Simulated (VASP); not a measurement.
# Tl2S: band edges, masses and strain, part 2 of 3

Aim: the gap of Tl2S, the masses at its band edges and their response to strain. The cell is generated by rule, not measured, and may not be a known phase.

VASP 6.6.1, plane waves and PAW; the level of theory is named at each step.

So far. Step 3 (Bands on a dense mesh): At 52.5 GPa the cell is away from the equilibrium volume of this level: left free, it would expand.

The structure was built from a prototype and need not be the compound's stable phase.

### Step 4. Bands with spin-orbit coupling

This step: PBEsol, spin-orbit coupling; plane waves and PAW (S, Tl_d); invented cell (VASP 6.6.1).

Spin-orbit coupling can split and shift the band edges, more so for heavy elements, so the bands are solved again with spinors.

File INCAR:

```
SYSTEM = Tl2S
PREC = Accurate
ENCUT = 400
EDIFF = 1E-06
NELM = 100
ISMEAR = 0
SIGMA = 0.02
LREAL = .FALSE.
ALGO = Normal
GGA = PS
LNONCOLLINEAR = .TRUE.
MAGMOM = 0 0 0 0 0 0 0 0 0
NBANDS = 44
GGA_COMPAT = .FALSE.
LASPH = .TRUE.
LSORBIT = .TRUE.
LORBIT = 11
LWAVE = .FALSE.
LCHARG = .FALSE.
KPAR = 4
ISIF = 2
```

File POSCAR:

```
Tl2S
1.0
    0.0000000000      3.0090300000      3.0090300000
    3.0090300000      0.0000000000      3.0090300000
    3.0090300000      3.0090300000      0.0000000000
S Tl
1 2
Direct
    0.0000000000      0.0000000000      0.0000000000
    0.2500000000      0.2500000000      0.2500000000
    0.7500000000      0.7500000000      0.7500000000
```

File KPOINTS:

```
Automatic mesh
0
Gamma
8 8 8
0 0 0
```

File KPOINTS_OPT:

```
Line mode
16
Line-mode
Reciprocal
  0.00000000   0.00000000   0.00000000 GAMMA
  0.50000000   0.00000000   0.50000000 X

  0.50000000   0.00000000   0.50000000 X
  0.50000000   0.25000000   0.75000000 W

  0.50000000   0.25000000   0.75000000 W
  0.37500000   0.37500000   0.75000000 K

  0.37500000   0.37500000   0.75000000 K
  0.00000000   0.00000000   0.00000000 GAMMA

  0.00000000   0.00000000   0.00000000 GAMMA
  0.50000000   0.50000000   0.50000000 L

  0.50000000   0.50000000   0.50000000 L
  0.62500000   0.25000000   0.62500000 U

  0.62500000   0.25000000   0.62500000 U
  0.50000000   0.25000000   0.75000000 W

  0.50000000   0.25000000   0.75000000 W
  0.50000000   0.50000000   0.50000000 L

  0.50000000   0.50000000   0.50000000 L
  0.37500000   0.37500000   0.75000000 K

  0.62500000   0.25000000   0.62500000 U
  0.50000000   0.00000000   0.50000000 X
```

The projector-augmented-wave data sets are S and Tl_d (PBE family, release 64).

On the command line:

```
$ mpirun -np 4 vasp_ncl
```

Output:

```text
[... set-up lines as in an earlier step ...]
 entering main loop
       N       E                     dE             d eps       ncg     rms          rms(c)
DAV:   1     0.181042871749E+03    0.18104E+03   -0.14440E+04  2552   0.115E+03
DAV:   2     0.263932265645E+00   -0.18078E+03   -0.17300E+03  2908   0.305E+02
DAV:   3    -0.740730080481E+01   -0.76712E+01   -0.74906E+01  2932   0.550E+01
DAV:   4    -0.749195565765E+01   -0.84655E-01   -0.84456E-01  2900   0.604E+00
DAV:   5    -0.749315603033E+01   -0.12004E-02   -0.12002E-02  2880   0.723E-01    0.240E+01
DAV:   6    -0.710728864395E+01    0.38587E+00   -0.57890E-01  2760   0.777E+00    0.152E+01
DAV:   7    -0.709843304983E+01    0.88556E-02   -0.28189E-01  2820   0.372E+00    0.261E+00
DAV:   8    -0.708883479705E+01    0.95983E-02   -0.38691E-02  2724   0.174E+00    0.129E+00
DAV:   9    -0.708894873208E+01   -0.11394E-03   -0.57693E-03  2772   0.411E-01    0.489E-01
DAV:  10    -0.708874442129E+01    0.20431E-03   -0.34760E-04  2896   0.195E-01    0.584E-02
DAV:  11    -0.708875459292E+01   -0.10172E-04   -0.88981E-05  2804   0.527E-02    0.578E-02
DAV:  12    -0.708875252984E+01    0.20631E-05   -0.12530E-05  2716   0.257E-02    0.775E-03
DAV:  13    -0.708875272539E+01   -0.19555E-06   -0.80255E-07  2020   0.563E-03
   1 F= -.70887527E+01 E0= -.70886325E+01  d E =-.240385E-03  mag=     0.0000    -0.0000    -0.0000
 Start KPOINTS_OPT (optional k-point list driver)
k-point batch [1-29\160]
       N       E                     dE             ncg
DAV:   1     0.600379475107E+04   -0.12385E+05     2552
DAV:   2     0.783996297356E+03   -0.52198E+04     2880
DAV:   3     0.580850757148E+03   -0.20315E+03     2912
DAV:   4     0.578699568564E+03   -0.21512E+01     3012
DAV:   5     0.578670628702E+03   -0.28940E-01     2844
DAV:   6     0.578670006096E+03   -0.62261E-03     2956
DAV:   7     0.578669988521E+03   -0.17574E-04     2932
DAV:   8     0.578669987945E+03   -0.57678E-06     2068
[...]
k-point batch [146-160\160]
       N       E                     dE             ncg
DAV:   1     0.147247320682E+05   -0.11104E+05     1320
DAV:   2     0.120532604732E+05   -0.26715E+04     1508
DAV:   3     0.119566314986E+05   -0.96629E+02     1520
DAV:   4     0.119556691146E+05   -0.96238E+00     1492
DAV:   5     0.119556552282E+05   -0.13886E-01     1448
DAV:   6     0.119556549339E+05   -0.29432E-03     1504
DAV:   7     0.119556549264E+05   -0.75346E-05     1484
DAV:   8     0.119556549262E+05   -0.17754E-06     1024
```

Wall time 51 s (4 MPI ranks of Intel Xeon 6975P-C (Granite Rapids), shared host); peak memory 1.2 GiB; 3.4 min of CPU time.

From OUTCAR (step 4):

```text
The static configuration has the point symmetry O_h .

 Found     29 irreducible k-points:

   k-points           NKPTS =     29   k-points in BZ     NKDIM =     29   number of bands    NBANDS=     44

   NELECT =      32.0000    total number of electrons

 E-fermi :  10.9887

 k-point     1 :       0.0000    0.0000    0.0000
  band No.  band energies     occupation
    ...
     30       7.5296      1.00000
     31       9.4028      1.00000
     32       9.4028      1.00000
     33      10.6312      1.00000
     34      10.6312      1.00000
     35      11.2411      0.00000
     36      11.2411      0.00000
     37      11.2411      0.00000
     38      11.2411      0.00000
     39      16.7248      0.00000
    ...

 k-point     2 :       0.1250    0.0000    0.0000
  band No.  band energies     occupation
    ...
     30       7.3256      1.00000
     31       9.2320      1.00000
     32       9.2320      1.00000
     33      10.3698      1.00000
     34      10.3698      1.00000
     35      11.6148      0.00000
     36      11.6148      0.00000
     37      13.1455      0.00000
     38      13.1455      0.00000
     39      16.3133      0.00000
    ...

  Total       17.4292314     17.4292314     17.4292314      0.0000000     -0.0000000      0.0000000
  in kB      512.4827703    512.4827703    512.4827703      0.0000000     -0.0000000      0.0000000
  external PRESSURE =     512.4827703 kB  Pullay stress =       0.0000000 kB

 POSITION                                       TOTAL-FORCE (eV/Angst)
 -----------------------------------------------------------------------------------
      0.00000      0.00000      0.00000        -0.000000      0.000000     -0.000000
      1.50452      1.50452      1.50452        -0.000000     -0.000000     -0.000000
      4.51355      4.51355      4.51355         0.000000      0.000000      0.000000
 -----------------------------------------------------------------------------------
    total drift:                                0.000000      0.000000      0.000000

  FREE ENERGIE OF THE ION-ELECTRON SYSTEM (eV)
  ---------------------------------------------------
  free  energy   TOTEN  =        -7.0887527254 eV

  energy  without entropy=       -7.0885123402  energy(sigma->0) =       -7.08863253

 Spin-Orbit-Coupling matrix elements
 Ion:    1  E_soc:     -0.0055752
 Ion:    2  E_soc:     -0.6549604
 Ion:    3  E_soc:     -0.6549604

 total charge
# of ion       s       p       d       tot
------------------------------------------
    1        1.436   2.288   0.000   3.723
    2        1.226   0.621   9.699  11.546
    3        1.226   0.621   9.699  11.546
--------------------------------------------------
tot          3.887   3.531  19.398  26.816

 magnetization (x)
# of ion       s       p       d       tot
------------------------------------------
    1        0.000  -0.000   0.000  -0.000
    2       -0.000   0.000   0.000  -0.000
    3       -0.000   0.000   0.000  -0.000
--------------------------------------------------
tot         -0.000  -0.000   0.000  -0.000

 magnetization (y)
# of ion       s       p       d       tot
------------------------------------------
    1       -0.000   0.000   0.000  -0.000
    2        0.000   0.000   0.000   0.000
    3        0.000   0.000   0.000   0.000
--------------------------------------------------
tot         -0.000   0.000   0.000  -0.000

 magnetization (z)
# of ion       s       p       d       tot
------------------------------------------
    1       -0.000  -0.000   0.000  -0.000
    2       -0.000   0.000   0.000  -0.000
    3       -0.000   0.000   0.000  -0.000
--------------------------------------------------
tot         -0.000  -0.000   0.000  -0.000

[... 7 parts as in an earlier step ...]

[... 5 further parts left out ...]
```

LASPH is switched on together with spin-orbit coupling, so the change from the scalar run holds both.

Numbers from this step:

- SCF cycles: 13
- bands: 44
- irreducible k-points: 29
- free energy (TOTEN): -7.089 eV
- energy at zero smearing: -7.089 eV
- Fermi energy: 10.99 eV
- pressure: 51.25 GPa

The spin moment in the PAW sphere vanishes on all atoms.

On-site spin-orbit energy by atom:

```
atom  on-site spin-orbit energy (eV)
  S1                          -0.006
 Tl2                          -0.655
 Tl3                          -0.655
```

The electronic bands at the labelled points (eV, zero at the Fermi level; # counts the bands kept):

```
          point     #9    #10    #11    #12   #13   #14   #15   #16
              Γ  -1.59  -1.59  -0.36  -0.36  0.25  0.25  0.25  0.25
0.47 of the way  -2.33  -2.33   1.09   1.09  1.64  1.64  2.42  2.42
              X  -1.98  -1.98   1.57   1.57  4.33  4.33  5.07  5.07
0.47 of the way  -1.26  -1.26   1.02   1.02  3.18  3.18  4.95  4.95
              W  -0.80  -0.80   0.51   0.51  1.03  1.03  5.48  5.48
0.47 of the way  -0.02  -0.02   0.28   0.28  1.89  1.89  4.84  4.84
              K   0.03   0.03   0.57   0.57  2.96  2.96  3.84  3.84
0.47 of the way  -1.49  -1.49   0.62   0.62  1.89  1.89  3.62  3.62
              Γ  -1.59  -1.59  -0.36  -0.36  0.25  0.25  0.25  0.25
0.53 of the way  -0.74  -0.74   0.21   0.21  1.38  1.38  3.07  3.07
              L   0.68   0.68   1.34   1.34  1.62  1.62  2.87  2.87
0.53 of the way  -0.33  -0.33   1.39   1.39  2.25  2.25  3.70  3.70
              U   0.03   0.03   0.57   0.57  2.96  2.96  3.84  3.84
0.47 of the way   0.03   0.03   0.30   0.30  2.05  2.05  4.70  4.70
              W  -0.80  -0.80   0.51   0.51  1.03  1.03  5.48  5.48
0.53 of the way  -0.53  -0.53   1.43   1.43  2.19  2.19  3.77  3.77
              L   0.68   0.68   1.34   1.34  1.62  1.62  2.87  2.87
0.53 of the way  -0.33  -0.33   1.39   1.39  2.25  2.25  3.70  3.70
              K   0.03   0.03   0.57   0.57  2.96  2.96  3.84  3.84
      jump to U   0.03   0.03   0.57   0.57  2.96  2.96  3.84  3.84
0.47 of the way  -1.41  -1.41   1.23   1.23  3.84  3.84  4.47  4.47
              X  -1.98  -1.98   1.57   1.57  4.33  4.33  5.07  5.07
```

Of the projections kept (S, Tl), the largest for each band there; the rest of the weight can lie on other orbitals:

```
point       #9      #10      #11      #12      #13      #14      #15      #16
    Γ  Tl 1.00  Tl 1.00  Tl 1.00  Tl 1.00  Tl 1.00  Tl 1.00  Tl 1.00  Tl 1.00
    X  Tl 0.77  Tl 0.77   S 0.67   S 0.67   S 0.51   S 0.51  Tl 0.53  Tl 0.53
    W  Tl 0.63  Tl 0.63  Tl 0.75  Tl 0.75   S 0.53   S 0.53  Tl 0.66  Tl 0.66
    K  Tl 0.63  Tl 0.63   S 0.55   S 0.55  Tl 0.60  Tl 0.60  Tl 0.62  Tl 0.62
    Γ  Tl 1.00  Tl 1.00  Tl 1.00  Tl 1.00  Tl 1.00  Tl 1.00  Tl 1.00  Tl 1.00
    L  Tl 1.00  Tl 1.00   S 0.57   S 0.57  Tl 1.00  Tl 1.00  Tl 0.86  Tl 0.86
```

### Step 5. Orbitals for bands with HSE06

This step: PBE; plane waves and PAW (S, Tl_d); invented cell (VASP 6.6.1).

The hybrid starts from PBE orbitals, which saves many expensive cycles.

File INCAR:

```
SYSTEM = Tl2S
PREC = Accurate
ENCUT = 400
EDIFF = 1E-05
NELM = 100
ISMEAR = 0
SIGMA = 0.02
LREAL = .FALSE.
ALGO = Normal
GGA = PE
NBANDS = 22
LORBIT = 11
LWAVE = .TRUE.
LCHARG = .FALSE.
KPAR = 4
```

POSCAR is that of step 4.

File KPOINTS:

```
Automatic mesh
0
Gamma
4 4 4
0 0 0
```

On the command line:

```
$ mpirun -np 4 vasp_std
```

Output:

```text
[banner, memory and clock lines left out]
running    4 mpi-ranks, on    1 nodes
 distrk:  each k-point on    1 cores,    4 groups
 distr:  one band on    1 cores,    1 groups

 POSCAR found type information on POSCAR S Tl
 POSCAR found :  2 types and       3 ions
 LDA part: xc-table for (Slater+PW92), standard interpolation
 POSCAR, INCAR and KPOINTS ok, starting setup
 FFT: planning ... GRIDC
 FFT: planning ... GRID_SOFT
 FFT: planning ... GRID
 WAVECAR not read
 entering main loop
       N       E                     dE             d eps       ncg     rms          rms(c)
DAV:   1     0.152753856230E+03    0.15275E+03   -0.14778E+04   352   0.114E+03
DAV:   2    -0.759084003996E+00   -0.15351E+03   -0.14716E+03   400   0.274E+02
DAV:   3    -0.491986896506E+01   -0.41608E+01   -0.41105E+01   424   0.398E+01
DAV:   4    -0.495324013566E+01   -0.33371E-01   -0.33366E-01   394   0.409E+00
DAV:   5    -0.495375615599E+01   -0.51602E-03   -0.51588E-03   414   0.477E-01    0.227E+01
DAV:   6    -0.440382907752E+01    0.54993E+00   -0.87418E-01   400   0.813E+00    0.147E+01
DAV:   7    -0.439783088859E+01    0.59982E-02   -0.37896E-01   382   0.382E+00    0.267E+00
DAV:   8    -0.438532772645E+01    0.12503E-01   -0.60605E-02   402   0.197E+00    0.105E+00
DAV:   9    -0.438530133362E+01    0.26393E-04   -0.69876E-03   388   0.519E-01    0.755E-02
DAV:  10    -0.438534454967E+01   -0.43216E-04   -0.43629E-04   402   0.137E-01    0.511E-02
DAV:  11    -0.438537708732E+01   -0.32538E-04   -0.77408E-05   382   0.587E-02    0.149E-02
DAV:  12    -0.438537716235E+01   -0.75025E-07   -0.41596E-06   262   0.141E-02
   1 F= -.43853772E+01 E0= -.43850459E+01  d E =-.662517E-03
 writing wavefunctions
```

The job ended after 2 s (4 MPI ranks; peak memory 0.54 GiB).

Parts of OUTCAR (step 5):

```text
   k-points           NKPTS =      8   k-points in BZ     NKDIM =      8   number of bands    NBANDS=     22

   NELECT =      32.0000    total number of electrons

 E-fermi :  11.8236

 k-point     1 :       0.0000    0.0000    0.0000
  band No.  band energies     occupation
    ...
     15       7.7905      2.00000
     16      10.8307      2.00000
     17      10.9215      2.00000
     18      10.9215      2.00000
     19      10.9215      2.00000
     20      17.7578      0.00000
     21      17.7578      0.00000
     22      17.7578      0.00000

  Total       20.7660944     20.7660944     20.7660944      0.0000000      0.0000000      0.0000000
  in kB      610.5986765    610.5986765    610.5986765      0.0000000      0.0000000      0.0000000
  external PRESSURE =     610.5986765 kB  Pullay stress =       0.0000000 kB

 POSITION                                       TOTAL-FORCE (eV/Angst)
 -----------------------------------------------------------------------------------
      0.00000      0.00000      0.00000         0.000000      0.000000      0.000000
      1.50452      1.50452      1.50452         0.000000     -0.000000     -0.000000
      4.51355      4.51355      4.51355        -0.000000      0.000000      0.000000
 -----------------------------------------------------------------------------------
    total drift:                                0.000000      0.000000      0.000000

  FREE ENERGIE OF THE ION-ELECTRON SYSTEM (eV)
  ---------------------------------------------------
  free  energy   TOTEN  =        -4.3853771623 eV

  energy  without entropy=       -4.3847146450  energy(sigma->0) =       -4.38504590

[... 6 parts as in an earlier step ...]

[... 10 further parts left out ...]
```

The k-mesh is coarse for a metal.

Numbers from this step:

* SCF cycles: 12
* bands: 22
* irreducible k-points: 8
* free energy (TOTEN): -4.385 eV
* energy at zero smearing: -4.385 eV
* Fermi energy: 11.82 eV
* pressure: 61.06 GPa

The run ends at a pressure of 61.06 GPa.

[end of part 2 of 3]

[Lines on the potential files, build, host, timing and source positions are cut from VASP's logs without a mark.]

[Logs are printed without paths, hosts, clocks, repeated set-up lines and the standing remarks that a program may print on its own settings, such as how far it seeks lower states.]

[Hosts, paths, dates, database ids (printed as entryN), source tags and the programs' standing remarks are cut or masked in the printed files.]

[In band tables of VASP the shares of atoms and orbitals are scaled to a sum of 1 inside the atoms' spheres.]
